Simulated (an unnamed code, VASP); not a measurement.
# BP: VASP beside the unnamed code, part 2 of 2

One calculation is typed for both programs; each brings its own data sets. How far apart do they land? The structure shown is the end of the unnamed-code relaxation below.

VASP 6.6.1 and the unnamed code.

So far. Step 3 (VASP: single point, PBEsol, pair 1): The run ends at a pressure of 5.71 GPa.

## (6) VASP: single point, PBEsol, pair 2

Level of this step: PBEsol; plane waves and PAW (P, B) (VASP).

The same cell, functional, mesh and smearing now go to VASP, with its own data sets.

Contents of INCAR:

```
SYSTEM = BP
PREC = Accurate
ENCUT = 500
EDIFF = 1E-06
NELM = 120
ISMEAR = -1
SIGMA = 0.02
LREAL = .FALSE.
ALGO = Normal
GGA = PS
NBANDS = 14
LORBIT = 11
LWAVE = .FALSE.
LCHARG = .FALSE.
ISIF = 2
LASPH = .TRUE.
GGA_COMPAT = .FALSE.
EFERMI = MIDGAP
```

Contents of POSCAR:

```
BP
1.0
    3.1002111800      0.0000000000      0.0000000000
    0.0000000000      3.1002111800      0.0000000000
    0.0000000000      0.0000000000      4.5833041081
P B
2 2
Direct
    0.5000000000      0.0000000000      0.7500000000
    0.0000000000      0.5000000000      0.2500000000
    0.0000000000      0.0000000000      0.0000000000
    0.5000000000      0.5000000000      0.5000000000
```

Contents of KPOINTS:

```
Automatic mesh
0
Gamma
9 9 6
0 0 0
```

PAW data sets: P and B (PBE family, release 64).

Started as:

```bash
mpirun -np 1 vasp_std
```

Numbers of over 12 decimals in the logs are rounded to 6 here.

The program printed:

```text
[banner, memory and clock lines left out]
running    1 mpi-ranks, on    1 nodes
[...]
[... a notice as in an earlier step ...]

 LDA part: xc-table for (Slater+PW92), standard interpolation
 POSCAR, INCAR and KPOINTS ok, starting setup
[...]
entering main loop
       N       E                     dE             d eps       ncg     rms          rms(c)
DAV:   1     0.328925885046E+02    0.32893E+02   -0.70491E+03  1680   0.998E+02
DAV:   2    -0.265957436669E+02   -0.59488E+02   -0.54348E+02  2340   0.168E+02
DAV:   3    -0.288891702163E+02   -0.22934E+01   -0.22775E+01  2250   0.318E+01
DAV:   4    -0.289068452496E+02   -0.17675E-01   -0.17667E-01  1962   0.331E+00
[...]
DAV:  10    -0.272365019404E+02   -0.90040E-04   -0.14796E-04  1962   0.832E-02    0.319E-02
DAV:  11    -0.272365173904E+02   -0.15450E-04   -0.21516E-05  2148   0.308E-02    0.334E-02
DAV:  12    -0.272365175423E+02   -0.15188E-06   -0.47149E-06  2016   0.127E-02
   1 F= -.27236518E+02 E0= -.27236518E+02  d E =-.165020E-09
```

Hardware: 1 MPI rank of Intel Xeon Platinum 8375C at 2.90GHz (Ice Lake), shared host.

Parts of OUTCAR (step 6):

```text
  Total        3.6107523      3.6107523      0.0309153      0.0000000     -0.0000000      0.0000000
  in kB      131.3248901    131.3248901      1.1244066      0.0000000     -0.0000000      0.0000000
  external PRESSURE =      87.9247290 kB  Pullay stress =       0.0000000 kB

 POSITION                                       TOTAL-FORCE (eV/Angst)
 -----------------------------------------------------------------------------------
      1.55011      0.00000      3.43748        -0.000000      0.000000      0.000000
      0.00000      1.55011      1.14583         0.000000      0.000000     -0.000000
      0.00000      0.00000      0.00000        -0.000000     -0.000000      0.000000
      1.55011      1.55011      2.29165         0.000000     -0.000000     -0.000000
 -----------------------------------------------------------------------------------
    total drift:                               -0.000000      0.000000     -0.000000

  FREE ENERGIE OF THE ION-ELECTRON SYSTEM (eV)
  ---------------------------------------------------
  free  energy   TOTEN  =       -27.2365175423 eV

  energy  without entropy=      -27.2365175422  energy(sigma->0) =      -27.23651754

[... 1 part as in an earlier step ...]

[... 2 further parts left out ...]
[key lines of the parts left out:]
E-fermi :   8.6276
```

The run ends at a pressure of 8.79 GPa.

## (7) Differences

Compared:

```
              quantity  unnamed  VASP  difference
        pressure (GPa)    8.68   8.79       -0.11
gap on the k mesh (eV)   0.719  0.715      +0.005
```

A gap on the mesh is an upper bound, since the band edges may lie between its points.

## (8) the unnamed code: relaxation, PBEsol

This run makes the geometry at which the two programs are then compared. The cell compared in this pair holds 45.46 Å³, against 44.05 Å³ for the pair before.

The structure compared here is the end of the unnamed-code relaxation.

Contents of input.yaml:

```yaml
crystal:
  lattice:
    - [3.16413306, 0.0, 0.0]
    - [0.0, 3.16413306, 0.0]
    - [0.0, 0.0, 4.547078754]
  atoms:
    - { symbol: P, position: [0.5, 0.0, 0.75] }
    - { symbol: P, position: [0.0, 0.5, 0.25] }
    - { symbol: B, position: [0.0, 0.0, 0.0] }
    - { symbol: B, position: [0.5, 0.5, 0.5] }
kpoints:
  mp_grid: { grid: [9, 9, 6] }
scf:
  occupations: { method: fermi_dirac, width: 0.02 }
hamiltonian:
  xc: pbesol
  pseudopotentials: { kind: paw, paw: { folder: soft_1 }, xc_functional: pbe }
basis:
  ecutwfc: 600
output:
  forces: true
  stress: true
relax:
  f_tol: 0.005
  max_steps: 70
  cell: { stress_tol: 0.02, p_target: 0, fix: [a, b, alpha, beta, gamma] }
```

Started as:

```bash
dft run input.yaml --threads 8 --pin off --max-ram 18432MiB --backend cpu --events-out ev --progress --plain --runs-dir out
```

The program printed:

```text
[...]
Crystal: 4 atoms, lattice volume = 45.524 Å³
Basis set: ecut = 600 eV, 1491 PW (Γ), exchange–correlation on 54×54×80 points (8 copies of the dense FFT grid, shifted against one another)
Bands: 12, of which v1, the nominal top of the filled ones, is band 8 counted from 1 (7 counted from 0)
Symmetry: 16 space group operations
[...]
k-points: 60 of 486 (time reversal used)
[...]
0.000000       0.000000       0.001062
  P = ⅓ Tr σ = 2.7090 GPa (27.090 kbar)
--- Relaxed structure (3 steps of the walk, 3 accepted, 1 SCFs on fresh bases) ---
[...]
cell:  # Å, volume = 45.4643 Å³
    - [3.16413306, 0.0, 0]
    - [0.0, 3.16413306, 0]
    - [0, 0, 4.541096]
  atoms:
    - { symbol: P, position: [0.500000, 0, 0.75] }
    - { symbol: P, position: [0, 0.500000, 0.25] }
    - { symbol: B, position: [0, 0, 0] }
    - { symbol: B, position: [0.500000, 0.500000, 0.5] }
[key lines of the parts left out:]
SCF converged after 5 iterations
Free energy (F): -1787.169900 eV
Fermi energy:    10.120740 eV
```

Together with a second run for the bands (not shown), it took 8.5 s on 8 threads of Arm Neoverse N1, shared host.

## (9) VASP: single point, PBEsol, pair 3

The same cell, functional, mesh and smearing now go to VASP, with its own data sets.

INCAR is that of step 6.

Contents of POSCAR:

```
BP
1.0
    3.1641330600      0.0000000000      0.0000000000
    0.0000000000      3.1641330600      0.0000000000
    0.0000000000      0.0000000000      4.5410960219
P B
2 2
Direct
    0.5000000000      0.0000000000      0.7500000000
    0.0000000000      0.5000000000      0.2500000000
    0.0000000000      0.0000000000      0.0000000000
    0.5000000000      0.5000000000      0.5000000000
```

KPOINTS is that of step 6.

Started as:

```bash
mpirun -np 1 vasp_std
```

The program printed:

```text
[... set-up lines as in an earlier step ...]
 entering main loop
       N       E                     dE             d eps       ncg     rms          rms(c)
DAV:   1     0.331700682425E+02    0.33170E+02   -0.70698E+03  1680   0.100E+03
DAV:   2    -0.263550157000E+02   -0.59525E+02   -0.54437E+02  2280   0.165E+02
DAV:   3    -0.288471666414E+02   -0.24922E+01   -0.24696E+01  2250   0.325E+01
DAV:   4    -0.288678644255E+02   -0.20698E-01   -0.20691E-01  1944   0.353E+00
[...]
DAV:  10    -0.273341982382E+02   -0.98574E-04   -0.15204E-04  1980   0.839E-02    0.325E-02
DAV:  11    -0.273342143544E+02   -0.16116E-04   -0.20731E-05  2124   0.305E-02    0.315E-02
DAV:  12    -0.273342145841E+02   -0.22973E-06   -0.45547E-06  2016   0.124E-02
   1 F= -.27334215E+02 E0= -.27334215E+02  d E =-.224121E-12
```

From OUTCAR (step 9):

```text
  Total        1.1850687      1.1850687      0.0326603      0.0000000      0.0000000      0.0000000
  in kB       41.7622542     41.7622542      1.1509611      0.0000000      0.0000000      0.0000000
  external PRESSURE =      28.2251565 kB  Pullay stress =       0.0000000 kB

 POSITION                                       TOTAL-FORCE (eV/Angst)
 -----------------------------------------------------------------------------------
      1.58207      0.00000      3.40582        -0.000000      0.000000     -0.000000
      0.00000      1.58207      1.13527        -0.000000      0.000000     -0.000000
      0.00000      0.00000      0.00000         0.000000     -0.000000     -0.000000
      1.58207      1.58207      2.27055         0.000000     -0.000000      0.000000
 -----------------------------------------------------------------------------------
    total drift:                               -0.000000      0.000000     -0.000000

  FREE ENERGIE OF THE ION-ELECTRON SYSTEM (eV)
  ---------------------------------------------------
  free  energy   TOTEN  =       -27.3342145841 eV

  energy  without entropy=      -27.3342145841  energy(sigma->0) =      -27.33421458

[... 1 part as in an earlier step ...]

[... 2 further parts left out ...]
[key lines of the parts left out:]
E-fermi :   8.2783
```

The run ends at a pressure of 2.82 GPa.

## (10) Side by side

The two programs side by side:

```
              quantity  unnamed  VASP  difference
        pressure (GPa)    2.71   2.82       -0.11
gap on the k mesh (eV)   0.995  0.992      +0.004
```

A gap on the mesh is an upper bound, since the band edges may lie between its points.

## (11) Outcome

```json
{
  "difference in gap on the k mesh (single point, PBEsol, pair 1)": "0.0042 eV",
  "difference in gap on the k mesh (single point, PBEsol, pair 2)": "0.0046 eV",
  "difference in gap on the k mesh (single point, PBEsol, pair 3)": "0.0038 eV"
}
```

In words: The difference in gap on the k mesh is 0.0046 eV (single point, PBEsol, pair 2), within the 0.08 eV picked in this series as the mark of a large difference. 3 further pairs of this series are not shown here. Such differences can come from data sets, numerical settings and the points named under the comparisons, not from the functional's error against experiment.

[Lines on the potential files, build, host, timing and source positions are cut from VASP's logs without a mark.]

[Logs are printed without paths, hosts, clocks, repeated set-up lines and the standing remarks that a program may print on its own settings, such as how far it seeks lower states.]

[Hosts, paths, dates, database ids (printed as entryN), source tags and the programs' standing remarks are cut or masked in the printed files.]

[VASP runs that did not converge can be left out without a line of their own.]
